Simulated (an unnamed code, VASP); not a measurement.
**Cu4Cl (Cl/Cu(111)): VASP beside the unnamed code**

One calculation is typed for both programs; each brings its own data sets. How far apart do they land? Of the first pair: The structure shown is the start of the unnamed-code relaxation below; VASP solves that cell, so the two are compared at the walk's first step.

Calculated with the unnamed code; plane waves, with VASP 6.6.1 beside it; PBE.

## (1) The structure

The cell holds 5 atoms: 4 Cu and 1 Cl. Cell: a = 2.553 Å, b = 2.553 Å, c = 26.160 Å, α = 90.0°, β = 90.0°, γ = 60.0°. Vacuum lies along c.

## (2) the unnamed code: relaxation, PBE

The unnamed code runs on its default PAW (the set named soft_2) files.

The two programs are compared at the cell with which this relaxation starts, whose forces are those of its first step.

input.yaml

```yaml
crystal:
  lattice:
    - [2.5526554801, 0.0, 0.0]
    - [1.27632774, 2.2106644929, 0.0]
    - [0.0, 0.0, 26.1598078638]
  atoms:
    - { symbol: Cu, position: [0.0, 0.0, 0.3440392241] }
    - { symbol: Cu, position: [0.3333333333, 0.3333333333, 0.4237123808] }
    - { symbol: Cu, position: [0.6666666667, 0.6666666667, 0.5033855376] }
    - { symbol: Cu, position: [0.0, 0.0, 0.5830586943] }
    - { symbol: Cl, position: [0.3333333333, 0.3333333333, 0.6559607759] }
kpoints:
  mp_grid: { grid: [12, 12, 1] }
hamiltonian:
  xc: pbe
scf:
  occupations: { method: fermi_dirac, width: 0.1 }
  convergence: { dr2_threshold: 1.0e-08 }
efield:
  axis: 3
  dipole_correction: true
  ramp_position: 0.97
  ramp_width: 0.06
relax:
  f_tol: 0.02
  max_steps: 60
  constraints: [{ sites: [0, 1] }]
output:
  write_potential: true
  write_density: true
  volumetric_format: npy
```

Launch:

```
$ dft run input.yaml --threads 4 --pin off --max-ram 6144MiB --backend cpu --events-out ev --progress --plain --runs-dir out
```

Numbers of over 12 decimals in the logs are rounded to 6 here.

The program printed:

```text
Engine: dft, aarch64-unknown-linux-gnu
Pseudopotentials: kind: paw
Pseudopotential: Cu, paw, valence charge 19, recommended cutoff 420 eV (normal), Cu.paw
Pseudopotential: Cl, paw, valence charge 7, recommended cutoff 420 eV (normal), Cl.paw
Functional definition: PBE
  parameter kappa = 0.804
  parameter beta = 0.066725
  exchange = pbe_x(kappa = kappa, mu = beta*pi^2/3)
  correlation = pbe_c(beta = beta)
Crystal: 5 atoms, lattice volume = 147.621 Å³
Basis set: ecut = 420 eV, 2949 PW (Γ), exchange–correlation on 36×36×360 points (8 copies of the dense FFT grid, shifted against one another)
Bands: 50, of which v1, the nominal top of the filled ones, is band 42 counted from 1 (41 counted from 0)
Symmetry: 6 space group operations
Space group: P3m1 (ITA 156), of the structure as read, at distance tolerance 5.3e-5 Å
k-points: 19 of 144 (time reversal used)
Non-local potential: Cu, projectors of the file, l = 0: 3, l = 1: 2, l = 2: 3, l = 3: 1
Non-local potential: Cl, projectors of the file, l = 0: 2, l = 1: 2, l = 2: 2
PAW form: soft (Blöchl's): semilocal exchange-correlation on the pseudo side does not see the compensation charge
PAW one-centre angular grid: Cu, 590 points (default); XC on 64 Gauss nodes
PAW one-centre angular grid: Cl, 110 points (default); XC on 64 Gauss nodes
Initial density: superposition of atomic densities (neutral atoms: chi_scale 0, normalization atom), corrected by the library's trained network
Initial wavefunctions: pseudopotential atomic-orbital guess
Functional: x = pbe(κ = 0.804, μ = 0.219515), c = pbe(β = 0.066725)
SCF iter   1: F=—  HF=-27578.429918 eV  |F-HF|=—  |Δ(HF+E_count)|=         —  Δρ=1.17e-2  dr2=3.59e0  ethr=1.77e-3  p=0.009 e·Å  D=1.13e-2 V/Å  ΔV_dip=-0.30 eV  dr2_dipole=1.57e0  V_vac-E_F(+/−)=4.24/4.54 eV  ⟨swp⟩=9.6  Hψ=4359  notcnv=0  defer=12
efield: sawtooth ramp at fractional position 0.9700 (set: `efield.ramp_position`, or a place that a band, a saddle search or an elastic batch's reference lends), width 0.0600; the density the first Hamiltonian is built on has a dipole p = 0.009 e·Å; the dipole correction subtracts the counter field D = 1.13e-2 V/Å, which shifts the + side's vacuum level by -0.30 eV against the − side's; the planar-averaged density in the ramp window peaks in size at 5.0e-5 e/Å³
preconditioner: auto → LDOS  [metal: Δε(μ)=0.087 eV  Ē_g=9.046 eV  σ=0.100 eV  W_gap=0.21  n_scr=20 (ndim 8)  ℏωp=21.8 eV  f_vac=0.572  D(μ)=1.55/eV (n_scr^D=10)  β→1.0]
SCF iter   2: F=—  HF=-27578.351354 eV  |F-HF|=—  |Δ(HF+E_count)|=   7.86e-2  Δρ=7.14e-3  dr2=1.21e-1  ethr=1.77e-3  p=0.011 e·Å  D=1.35e-2 V/Å  ΔV_dip=-0.35 eV  dr2_dipole=2.82e-2  V_vac-E_F(+/−)=4.50/4.86 eV  ⟨swp⟩=2.5  Hψ=1248  notcnv=0  defer=30
SCF iter   3: F=—  HF=-27578.354424 eV  |F-HF|=—  |Δ(HF+E_count)|=   3.07e-3  Δρ=7.51e-3  dr2=4.75e-2  ethr=1.45e-4  p=0.007 e·Å  D=9.14e-3 V/Å  ΔV_dip=-0.24 eV  dr2_dipole=3.72e-4  V_vac-E_F(+/−)=4.60/4.84 eV  ⟨swp⟩=2.0  Hψ=1487  notcnv=0  defer=31
SCF iter   4: F=—  HF=-27578.343735 eV  |F-HF|=—  |Δ(HF+E_count)|=   1.07e-2  Δρ=9.71e-4  dr2=2.12e-3  ethr=5.72e-5  p=0.008 e·Å  D=9.97e-3 V/Å  ΔV_dip=-0.26 eV  dr2_dipole=4.00e-4  V_vac-E_F(+/−)=4.58/4.84 eV  ⟨swp⟩=2.1  Hψ=1559  notcnv=0  defer=31
SCF iter   5: F=—  HF=-27578.343775 eV  |F-HF|=—  |Δ(HF+E_count)|=   4.06e-5  Δρ=7.07e-4  dr2=6.16e-4  ethr=2.55e-6  p=0.009 e·Å  D=1.07e-2 V/Å  ΔV_dip=-0.28 eV  dr2_dipole=3.27e-5  V_vac-E_F(+/−)=4.58/4.86 eV  ⟨swp⟩=2.8  Hψ=1654  notcnv=0  defer=29
SCF iter   6: F=—  HF=-27578.343735 eV  |F-HF|=—  |Δ(HF+E_count)|=   4.02e-5  Δρ=4.20e-4  dr2=2.52e-4  ethr=7.42e-7  p=0.009 e·Å  D=1.06e-2 V/Å  ΔV_dip=-0.28 eV  dr2_dipole=2.30e-5  V_vac-E_F(+/−)=4.59/4.87 eV  ⟨swp⟩=2.0  Hψ=1360  notcnv=0  defer=29
SCF iter   7: F=—  HF=-27578.343709 eV  |F-HF|=—  |Δ(HF+E_count)|=   2.55e-5  Δρ=1.34e-4  dr2=2.22e-5  ethr=3.04e-7  p=0.009 e·Å  D=1.06e-2 V/Å  ΔV_dip=-0.28 eV  dr2_dipole=6.34e-8  V_vac-E_F(+/−)=4.59/4.87 eV  ⟨swp⟩=2.5  Hψ=1331  notcnv=0  defer=29
SCF iter   8: F=—  HF=-27578.343681 eV  |F-HF|=—  |Δ(HF+E_count)|=   2.90e-5  Δρ=4.83e-5  dr2=3.43e-6  ethr=2.67e-8  p=0.009 e·Å  D=1.08e-2 V/Å  ΔV_dip=-0.28 eV  dr2_dipole=3.84e-11  V_vac-E_F(+/−)=4.59/4.87 eV  ⟨swp⟩=2.3  Hψ=1692  notcnv=0  defer=29
SCF iter   9: F=—  HF=-27578.343710 eV  |F-HF|=—  |Δ(HF+E_count)|=   2.91e-5  Δρ=2.24e-5  dr2=5.75e-7  ethr=4.13e-9  p=0.009 e·Å  D=1.08e-2 V/Å  ΔV_dip=-0.28 eV  dr2_dipole=4.98e-8  V_vac-E_F(+/−)=4.59/4.87 eV  ⟨swp⟩=2.1  Hψ=1407  notcnv=0  defer=29
SCF iter  10: F=—  HF=-27578.343710 eV  |F-HF|=—  |Δ(HF+E_count)|=   6.72e-7  Δρ=8.93e-6  dr2=1.44e-7  ethr=6.93e-10  p=0.009 e·Å  D=1.08e-2 V/Å  ΔV_dip=-0.28 eV  dr2_dipole=3.02e-8  V_vac-E_F(+/−)=4.59/4.87 eV  ⟨swp⟩=2.1  Hψ=1321  notcnv=0  defer=29
[...]
efield: sawtooth ramp at fractional position 0.9700 (set: `efield.ramp_position`, or a place that a band, a saddle search or an elastic batch's reference lends), width 0.0600; the density the first Hamiltonian is built on has a dipole p = -0.017 e·Å; the dipole correction subtracts the counter field D = -2.14e-2 V/Å, which shifts the + side's vacuum level by +0.56 eV against the − side's; the planar-averaged density in the ramp window peaks in size at 2.9e-5 e/Å³
preconditioner: auto → LDOS  [metal: Δε(μ)=0.221 eV  Ē_g=8.918 eV  σ=0.100 eV  W_gap=0.45  n_scr=20 (ndim 8)  ℏωp=21.8 eV  f_vac=0.549  D(μ)=1.98/eV (n_scr^D=12)  β→1.0]
SCF iter   2: F=—  HF=-27578.551425 eV  |F-HF|=—  |Δ(HF+E_count)|=   1.54e-4  Δρ=2.20e-4  dr2=2.11e-4  ethr=1.85e-6  p=-0.020 e·Å  D=-2.39e-2 V/Å  ΔV_dip=0.63 eV  dr2_dipole=8.14e-5  V_vac-E_F(+/−)=5.48/4.86 eV  ⟨swp⟩=2.0  Hψ=1583  notcnv=0  defer=30
SCF iter   3: F=—  HF=-27578.551433 eV  |F-HF|=—  |Δ(HF+E_count)|=   8.52e-6  Δρ=3.37e-4  dr2=1.22e-4  ethr=2.54e-7  p=-0.018 e·Å  D=-2.26e-2 V/Å  ΔV_dip=0.59 eV  dr2_dipole=5.99e-7  V_vac-E_F(+/−)=5.45/4.86 eV  ⟨swp⟩=2.2  Hψ=1434  notcnv=0  defer=30
SCF iter   4: F=—  HF=-27578.551402 eV  |F-HF|=—  |Δ(HF+E_count)|=   3.13e-5  Δρ=7.76e-5  dr2=5.98e-6  ethr=1.47e-7  p=-0.019 e·Å  D=-2.29e-2 V/Å  ΔV_dip=0.60 eV  dr2_dipole=1.45e-8  V_vac-E_F(+/−)=5.46/4.86 eV  ⟨swp⟩=2.0  Hψ=1373  notcnv=0  defer=30
SCF iter   5: F=—  HF=-27578.551409 eV  |F-HF|=—  |Δ(HF+E_count)|=   7.11e-6  Δρ=1.31e-5  dr2=2.68e-7  ethr=7.20e-9  p=-0.019 e·Å  D=-2.30e-2 V/Å  ΔV_dip=0.60 eV  dr2_dipole=5.23e-8  V_vac-E_F(+/−)=5.46/4.86 eV  ⟨swp⟩=2.9  Hψ=1574  notcnv=0  defer=30
SCF iter   6: F=—  HF=-27578.551409 eV  |F-HF|=—  |Δ(HF+E_count)|=   4.23e-7  Δρ=1.21e-5  dr2=1.56e-7  ethr=3.22e-10  p=-0.019 e·Å  D=-2.29e-2 V/Å  ΔV_dip=0.60 eV  dr2_dipole=3.29e-9  V_vac-E_F(+/−)=5.46/4.86 eV  ⟨swp⟩=2.1  Hψ=1409  notcnv=0  defer=30
SCF iter   7: F=—  HF=-27578.551409 eV  |F-HF|=—  |Δ(HF+E_count)|=   9.33e-9  Δρ=4.14e-6  dr2=2.96e-8  ethr=1.88e-10  p=-0.019 e·Å  D=-2.29e-2 V/Å  ΔV_dip=0.60 eV  dr2_dipole=3.99e-10  V_vac-E_F(+/−)=5.46/4.86 eV  ⟨swp⟩=2.0  Hψ=1336  notcnv=0  defer=30
SCF iter   8: F=-27578.551409 eV  HF=-27578.551409 eV  |F-HF|=1.43e-8  |Δ(HF+E_count)|=  9.28e-10  Δρ=1.55e-6  dr2=3.72e-9  ethr=1.20e-11  p=-0.019 e·Å  D=-2.29e-2 V/Å  ΔV_dip=0.60 eV  dr2_dipole=1.37e-10  V_vac-E_F(+/−)=5.46/4.86 eV  ⟨swp⟩=9.5  Hψ=6289  notcnv=0
SCF 6 converged in 8 iterations: F = -27578.551409 eV  dr2 = 3.72e-9
relax step   6: F+E_penalty+E_count = -27578.55140939 eV  Δ(F+E_penalty+E_count) = -3.521e-4 eV  max|allowed force component| = 3.469e-3 eV/Å  Δτ_max = 0.0373 Å  (8 SCF iters, accepted)
NSCF: frozen V_eff on 19 k-points
the band table was solved once a step of the walk had ended and its energy, with any forces and stress, was formed, with the checks that follow a solve (4895 applications of the Hamiltonian). They found nothing against the state; the energy, forces and stress were not computed again (output.eigenvalues in the input reference)
WARN: The input density's exchange-correlation potential varies sharply where the density is thin. Do not read a vacuum level from v_tot or v_xc, or from such a field of the output density. On a cell that repeats whose density bears no net charge and no dipole along the vacuum's axis use v_es (v_loc + v_h of the components); under efield.dipole_correction with no amplitude use v_es + v_field, which holds any external [...]
SCF converged after 8 iterations
Free energy (F): -27578.551409 eV
Harris-Foulkes:  -27578.551409 eV  (|F-HF|=1.43e-8)
Internal energy: -27578.488257 eV  (E = F + TS)
E sigma→0 (E₀):  -27578.519833 eV
Entropy (-TS):   -0.063153 eV (-12.631 meV/atom)
Fermi energy:    3.349356 eV
Dipole field:    D = -0.022946 V/Å  (p = -0.018719 e·Å, saw-weighted, corrected)
Work function:   Φ+ = 5.4599 eV   Φ− = 4.8596 eV
Levels:          The Fermi level and band energies are counted from a zero that moves with the ramp; work functions are not
--- Per-component energies (eV) ---
  E_band       = -2471.110836
  E_kinetic    = 1362.947655
  E_local      = -213934.703861  (includes V_loc(G=0)·N_el)
  E_nonlocal   = 1594.690797
  E_hartree    = 105451.902567
  E_xc         = -464.200637
  E_vxc        = -582.762591  (∫ρ·V_xc dr)
  E_paw        = -7315.985329  (= ΣΔE_a)
  E_vpaw       = -1814.196706  (= ΣTr[D̂ρ^β])
  E_aug_tail   = 0.001169  (compensation charges beyond the density's cutoff)
  E_efield     = 0.000215  (sawtooth field / dipole correction)
  E_vefield    = -0.914417  (∫n·V_field dr)
  E_ewald      = 85726.859167
  E_smearing   = -0.063153  (= −TS)
  E_closure    = -0.000000  (closes the sum)
  Σ components = -27578.551409   (vs F -27578.551409, Δ=0.00e0)
--- Forces (eV/Å), atoms counted from 1 ---
  atom   1  Cu    -0.00000000    -0.00000000    -0.01191195
  atom   2  Cu    -0.00000000    -0.00000000     0.01155387
  atom   3  Cu    -0.00000000     0.00000000     0.00018641
  atom   4  Cu    -0.00000000     0.00000000    -0.00329800
  atom   5  Cl     0.00000000     0.00000000     0.00346934
  max |Σ_I F_I| component: 3.24e-7 eV/Å
--- Band table (eV; the first three rows and the last of 19) ---
  k-point 0: bands = [... 38 lower, 1.6536, 1.8128, 1.8128, 2.5865, 4.4970, 5.5127, 5.5127, 7.8097, ... 4 higher]
  k-point 1: bands = [... 38 lower, 1.6522, 1.8159, 1.8161, 3.0277, 4.6115, 4.8516, 5.2854, 8.0099, ... 4 higher]
  k-point 2: bands = [... 38 lower, 1.6466, 1.8238, 2.1253, 2.6611, 3.8014, 4.7318, 5.6467, 8.6099, ... 4 higher]
  k-point 18: bands = [... 38 lower, 1.7356, 1.8598, 6.8133, 7.0632, 7.1026, 7.6527, 7.8698, 8.5388, ... 4 higher]
--- Relaxed structure (6 steps of the walk, 6 accepted, 0 SCFs on fresh bases) ---
  F+E_penalty+E_count = -27578.55140939 eV   max|allowed force component| = 3.469e-3 eV/Å
  atoms:
    - { symbol: Cu, position: [-1.4802973661453342e-17, -1.480297366145334e-17, 0.3440392241] }
    - { symbol: Cu, position: [0.333333, 0.333333, 0.4237123808] }
    - { symbol: Cu, position: [0.666667, 0.666667, 0.503453] }
    - { symbol: Cu, position: [-1.5928592122739073e-17, -1.480297366143864e-17, 0.582465] }
    - { symbol: Cl, position: [0.333333, 0.333333, 0.679455] }
```

Elapsed: 25 s, on 4 threads of Arm Neoverse V1, shared host; peak memory 0.48 GiB.

In the SCF lines HF is the Harris–Foulkes energy and dr2 the Hartree energy of the density residual, in eV; the loop may stop once dr2 is under the threshold and the program's other checks hold. Hψ counts applications of the Hamiltonian.

## (3) VASP: single point, PBE, start cell, pair 1

The same cell, functional, mesh and smearing now go to VASP, with its own data sets.

Lines of VASP's logs that name or quote its potential files are left out.

INCAR

```
SYSTEM = Cu4Cl
PREC = Accurate
ENCUT = 520
EDIFF = 1E-06
NELM = 120
ISMEAR = -1
SIGMA = 0.1
LREAL = .FALSE.
ALGO = Normal
GGA = PE
NBANDS = 31
LASPH = .TRUE.
LORBIT = 11
LWAVE = .FALSE.
LCHARG = .FALSE.
ISIF = 2
LDIPOL = .TRUE.
IDIPOL = 3
DIPOL = 0.5 0.5 0.502
LVHAR = .TRUE.
GGA_COMPAT = .FALSE.
NELMDL = -8
KPAR = 4
```

POSCAR

```
Cu4Cl
1.0
    2.5526554801      0.0000000000      0.0000000000
    1.2763277400      2.2106644929      0.0000000000
    0.0000000000      0.0000000000     26.1598078638
Cu Cl
4 1
Direct
    0.0000001390      0.9999999257      0.3440392241
    0.3333334723      0.3333332590      0.4237123628
    0.6666668056      0.6666665923      0.5033855397
    0.0000001390      0.9999999257      0.5830586784
    0.3333334723      0.3333332590      0.6559607811
```

KPOINTS

```
Automatic mesh
0
Gamma
12 12 1
0 0 0
```

PAW data sets: Cu and Cl (PBE family, release 64).

Launch:

```
$ mpirun -np 4 vasp_std
```

The program printed:

```text
[banner, memory and clock lines left out]
running    4 mpi-ranks, on    1 nodes
 distrk:  each k-point on    1 cores,    4 groups
 distr:  one band on    1 cores,    1 groups

 POSCAR found type information on POSCAR CuCl
 POSCAR found :  2 types and       5 ions
 LDA part: xc-table for (Slater+PW92), standard interpolation
 POSCAR, INCAR and KPOINTS ok, starting setup
 FFT: planning ... GRIDC
 FFT: planning ... GRID_SOFT
 FFT: planning ... GRID
 WAVECAR not read
 entering main loop
       N       E                     dE             d eps       ncg     rms          rms(c)
DAV:   1     0.460585575611E+03    0.46059E+03   -0.22553E+04  1178   0.200E+03
DAV:   2     0.389027621741E+02   -0.42168E+03   -0.40791E+03  1185   0.409E+02
DAV:   3    -0.135038838248E+02   -0.52407E+02   -0.49998E+02  1624   0.184E+02
DAV:   4    -0.181749105119E+02   -0.46710E+01   -0.44636E+01  1868   0.502E+01
DAV:   5    -0.184546405131E+02   -0.27973E+00   -0.25037E+00  1813   0.981E+00
DAV:   6    -0.184717120604E+02   -0.17072E-01   -0.15806E-01  1795   0.180E+00
DAV:   7    -0.184723709216E+02   -0.65886E-03   -0.65727E-03  1835   0.282E-01
DAV:   8    -0.184723861224E+02   -0.15201E-04   -0.15200E-04  1815   0.539E-02    0.214E+01
DAV:   9    -0.218046827661E+02   -0.33323E+01   -0.53705E+01  1416   0.173E+02    0.138E+01
DAV:  10    -0.599647042958E+02   -0.38160E+02   -0.31925E+02  2110   0.333E+02    0.792E+01
DAV:  11    -0.346305979273E+02    0.25334E+02   -0.81652E+01  1847   0.584E+01    0.472E+01
DAV:  12    -0.230408245382E+02    0.11590E+02   -0.28315E+01  1991   0.881E+01    0.261E+01
DAV:  13    -0.298021674408E+02   -0.67613E+01   -0.62768E+01  1925   0.653E+01    0.354E+01
DAV:  14    -0.146956885260E+02    0.15106E+02   -0.13765E+02  2230   0.984E+01    0.646E+00
[...]
DAV:  34    -0.149212372414E+02    0.63031E-04   -0.62392E-05  1905   0.315E-01    0.376E-02
DAV:  35    -0.149211752037E+02    0.62038E-04   -0.46117E-05  1835   0.138E-01    0.327E-02
DAV:  36    -0.149211025266E+02    0.72677E-04   -0.13372E-05  1372   0.726E-02    0.298E-02
DAV:  37    -0.149210622585E+02    0.40268E-04   -0.13810E-05  1385   0.486E-02    0.289E-02
DAV:  38    -0.149210580134E+02    0.42451E-05   -0.11634E-05  1347   0.842E-02    0.190E-02
DAV:  39    -0.149210628608E+02   -0.48474E-05   -0.56748E-06  1035   0.718E-02    0.160E-02
DAV:  40    -0.149210531173E+02    0.97435E-05   -0.56576E-06  1400   0.341E-02    0.131E-02
DAV:  41    -0.149210529059E+02    0.21138E-06   -0.11916E-06   934   0.325E-02
   1 F= -.14921053E+02 E0= -.14885267E+02  d E =-.715720E-01
```

OUTCAR, selected parts (step 3):

```text
ion  position               nearest neighbor table
   1  0.000  1.000  0.344-   2 2.55   2 2.55   2 2.55
   2  0.333  0.333  0.424-   1 2.55   1 2.55   1 2.55   3 2.55   3 2.55   3 2.55
   3  0.667  0.667  0.503-   4 2.55   4 2.55   4 2.55   2 2.55   2 2.55   2 2.55
   4  0.000  1.000  0.583-   5 2.41   5 2.41   5 2.41   3 2.55   3 2.55   3 2.55
   5  0.333  0.333  0.656-   4 2.41   4 2.41   4 2.41

  LATTYP: Found a hexagonal cell.
 ALAT       =     2.5526554801
 C/A-ratio  =    10.2480761966

 Subroutine GETGRP returns: Found  6 space group operations
 (whereof  6 operations were pure point group operations)

The static configuration has the point symmetry C_3v.

 Found     19 irreducible k-points:

   k-points           NKPTS =     19   k-points in BZ     NKDIM =     19   number of bands    NBANDS=     31

   dimension x,y,z NGX =    20 NGY =   20 NGZ =  196
   dimension x,y,z NGXF=    40 NGYF=   40 NGZF=  392

   ENCUT  =  520.0 eV  38.22 Ry    6.18 a.u.   4.75  4.75 48.64*2*pi/ulx,y,z

   NELECT =      51.0000    total number of electrons

 k-points in reciprocal lattice and weights: Automatic mesh
   0.00000000  0.00000000  0.00000000       0.007
   0.08333333  0.00000000  0.00000000       0.042
   0.16666667  0.00000000  0.00000000       0.042
   0.25000000 -0.00000000  0.00000000       0.042
   0.33333333 -0.00000000  0.00000000       0.042
   0.41666667 -0.00000000  0.00000000       0.042
   0.50000000 -0.00000000  0.00000000       0.021
   0.16666667  0.08333333  0.00000000       0.042
   0.25000000  0.08333333  0.00000000       0.083
[...]
-0.41666667  0.25000000  0.00000000       0.083
  -0.33333333  0.33333333  0.00000000       0.014

 dipolmoment           0.000000      0.000000     -0.001777 electrons x Angstroem

 average (electrostatic) potential at core
       1 -70.5028       2 -70.7698       3 -70.7868       4 -70.9946       5 -96.3281

 E-fermi :   0.4729

 k-point     1 :       0.0000    0.0000    0.0000
  band No.  band energies     occupation
    ...
     22      -1.4165      2.00000
     23      -1.4165      2.00000
     24      -1.1253      2.00000
     25      -1.1253      2.00000
     26      -0.1825      1.99715
     27       1.9541      0.00000
     28       1.9541      0.00000
     29       3.3617      0.00000
     30       4.6673      0.00000
     31       4.8517      0.00000

 k-point     2 :       0.0833    0.0000    0.0000
  band No.  band energies     occupation
    ...
     22      -1.4232      2.00000
     23      -1.4154      2.00000
     24      -1.1259      2.00000
     25      -1.1240      2.00000
     26       0.3037      1.68896
     27       1.1101      0.00341
     28       1.7388      0.00001
     29       3.5483      0.00000
     30       4.8547      0.00000
     31       5.0618      0.00000

 k-point     3 :       0.1667    0.0000    0.0000
  band No.  band energies     occupation
    ...
     22      -1.4870      2.00000
     23      -1.4170      2.00000
     24      -1.1215      2.00000
     25      -0.7716      1.99999
     26      -0.5382      1.99992
     27       1.2152      0.00119
     28       1.2210      0.00113
     29       4.0823      0.00000
     30       5.4168      0.00000
     31       5.6966      0.00000

  Total        7.9860315      7.9860315      2.4668678     -0.0000000      0.0000000     -0.0000000
  in kB       86.6746327     86.6746327     26.7736066     -0.0000000      0.0000000     -0.0000000
  external PRESSURE =      66.7076240 kB  Pullay stress =       0.0000000 kB

  energy-cutoff  :      520.00
  volume of cell :      147.62
      direct lattice vectors                 reciprocal lattice vectors
     2.552655480  0.000000000  0.000000000     0.391748909 -0.226176338  0.000000000
     1.276327740  2.210664493  0.000000000     0.000000000  0.452352676  0.000000000
     0.000000000  0.000000000 26.159807864     0.000000000  0.000000000  0.038226580

 POSITION                                       TOTAL-FORCE (eV/Angst)
 -----------------------------------------------------------------------------------
      1.27633      2.21066      9.00000         0.000000     -0.000000     -0.007694
      1.27633      0.73689     11.08423         0.000000     -0.000000     -0.052184
      2.55266      1.47378     13.16847         0.000000     -0.000000      0.017767
      1.27633      2.21066     15.25270         0.000000     -0.000000     -1.035700
      1.27633      0.73689     17.15981        -0.000000      0.000000      1.077812
 -----------------------------------------------------------------------------------
    total drift:                               -0.000341      0.000215     -0.002138

  FREE ENERGIE OF THE ION-ELECTRON SYSTEM (eV)
  ---------------------------------------------------
  free  energy   TOTEN  =       -14.9210529059 eV

  energy  without entropy=      -14.8494809304  energy(sigma->0) =      -14.88526692

 vacuum level on the upper side and lower side of the slab         5.255         5.335

 total charge
# of ion       s       p       d       tot
------------------------------------------
    1        0.452   0.295   9.185   9.932
    2        0.445   0.381   9.177  10.003
    3        0.444   0.391   9.171  10.006
    4        0.405   0.381   9.246  10.032
    5        1.653   3.436   0.000   5.089
--------------------------------------------------
tot          3.399   4.885  36.778  45.062

[... 3 further parts left out ...]
```

This run has no spin polarisation, so a moment on Cu, if there is one, isn't seen. Its electron count is odd, so without a moment it is a metal by construction.

(Continued in part 2 of 2.)

[Lines on the potential files, build, host, timing and source positions are cut from VASP's logs without a mark.]

[Logs are printed without paths, hosts, clocks, repeated set-up lines and the standing remarks that a program may print on its own settings, such as how far it seeks lower states.]

[Hosts, paths, dates, database ids (printed as entryN), source tags and the programs' standing remarks are cut or masked in the printed files.]

[VASP runs that did not converge can be left out without a line of their own.]
